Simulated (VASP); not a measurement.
```
SnSe
1.0
    0.00000     3.02873     3.02873
    3.02873     0.00000     3.02873
    3.02873     3.02873     0.00000
Sn Se
1 1
Cartesian
  0.00000   0.00000   0.00000
  3.02873   3.02873   3.02873
```

Method: PBE GGA, VASP's PBE PAW potentials (set 64) (plane waves; VASP). Numerical set-up: 400 eV cut-off, Gaussian smearing of 0.050 eV, potentials Sn_d Se.

Unless said otherwise, spin-orbit coupling is left out, though it shifts the bands of the heavy elements here.

Question: Estimate the band gap (along the path) with the smallest direct gap where there is one.

Answer: 
```
Quantity                                Value
------------------------------------  -------
band gap (along the path)             0.18 eV
smallest direct gap (along the path)  0.24 eV
```

Total energies compare only between runs with the same potentials, cut-off and functional.

The structure comes from a computed database's SnSe entry (Fm-3m); how it stands against other phases isn't given here. It was relaxed first.
